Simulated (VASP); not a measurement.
**VASP 6.6.1 run: YSb**

INCAR

```
NBANDS = 15
LWAVE = .FALSE.
LASPH = .TRUE.
SIGMA = 0.02
LCHARG = .FALSE.
ISMEAR = -1
ALGO = Damped
NSW = 0
LREAL = .FALSE.
NELM = 86
IBRION = -1
EDIFF = 1E-7
TIME = 2
ENCUT = 520
PREC = Accurate
GGA = PE
ISIF = 2
```

KPOINTS

```
KPOINTS created by Atomic Simulation Environment
0
Gamma
6 6 6
0 0 0
```

POSCAR

```
Y  Sb
 1.0000000000000000
     0.0929493591750000    3.4682596703750002    3.4682596703743300
     3.4682596703750002    0.0929493591750000    3.4682596703743300
     3.5612090295000001    3.5612090295000001   -0.0000000000513399
 Y   Sb
   1   1
Cartesian
  0.0000000000002964  0.0000000000002964  0.0411266550773751
  1.7806045147622043  1.7806045147622043  1.6930031800969549
```

The recommended PBE PAW datasets give the neutral cell 16 valence electrons.

Command

```
mpirun -np 1 vasp_std
```

OSZICAR

```
N       E                     dE             d eps       ncg     rms           ort
DAV:   1     0.109725030164E+03    0.10973E+03   -0.67473E+03   690   0.954E+02
DAV:   2     0.547870129085E+01   -0.10425E+03   -0.98577E+02   690   0.243E+02
DAV:   3    -0.838086413249E+01   -0.13860E+02   -0.12847E+02   690   0.812E+01
DAV:   4    -0.115477731584E+02   -0.31669E+01   -0.29830E+01   690   0.368E+01
DAV:   5    -0.124995296915E+02   -0.95176E+00   -0.90667E+00   690   0.171E+01
SDA:   6    -0.100922821729E+02    0.24072E+01   -0.92769E+01   690   0.464E+01   0.000E+00
DMP:   7     0.440165660696E+00    0.10532E+02   -0.12187E+03   690   0.609E+02  -0.170E+02
DMP:   8     0.127994885417E+03    0.12755E+03   -0.14095E+04   690   0.705E+03  -0.141E+03
DMP:   9     0.239271851775E+03    0.11128E+03   -0.14562E+04   690   0.728E+03  -0.185E+03
DMP:  10     0.171172444976E+03   -0.68099E+02   -0.21611E+04   690   0.108E+04  -0.299E+03
...
DMP:  78     0.115389647931E+03   -0.11436E+03   -0.11753E+04   690   0.588E+03  -0.220E+03
DMP:  79     0.223005300884E+03    0.10762E+03   -0.87572E+03   690   0.438E+03  -0.179E+03
DMP:  80     0.119550194415E+03   -0.10346E+03   -0.12522E+04   690   0.626E+03  -0.223E+03
DMP:  81     0.222752176375E+03    0.10320E+03   -0.95676E+03   690   0.478E+03  -0.191E+03
DMP:  82     0.120567244639E+03   -0.10218E+03   -0.12914E+04   690   0.646E+03  -0.224E+03
DMP:  83     0.232586577292E+03    0.11202E+03   -0.79907E+03   690   0.400E+03  -0.158E+03
DMP:  84     0.114302374475E+03   -0.11828E+03   -0.11689E+04   690   0.584E+03  -0.219E+03
DMP:  85     0.216103455019E+03    0.10180E+03   -0.94661E+03   690   0.473E+03  -0.188E+03
DMP:  86     0.124261143312E+03   -0.91842E+02   -0.13411E+04   690   0.671E+03  -0.229E+03
   1 F= 0.12426114E+03 E0= 0.12426277E+03  d E =-.325337E-02
```

Standard output (part)

```
POSCAR found type information on POSCAR Y Sb
 POSCAR found :  2 types and       2 ions
 LDA part: xc-table for (Slater+PW92), standard interpolation
 POSCAR, INCAR and KPOINTS ok, starting setup
 WAVECAR not read
 entering main loop
 final diagonalization occupied
|     The electronic self-consistency was not achieved in the given           |
|     number of steps (NELM). The forces and other quantities evaluated       |
|     might not be reliable so examine the results carefully. If you find     |
|     spurious results, we suggest increasing NELM, if you were close to      |
|     convergence or switching to a different ALGO or adjusting the           |
|     density mixing parameters otherwise.                                    |
```

It didn't converge.

Problem. What is wrong with this input?

Solution. Damping step far too long. It didn't converge.

Cost: the VASP run behind this (2 atoms in its input) lasted 94 s of wall time on one MPI rank of Intel Xeon 6975P-C. The host was shared, so the time is rough.
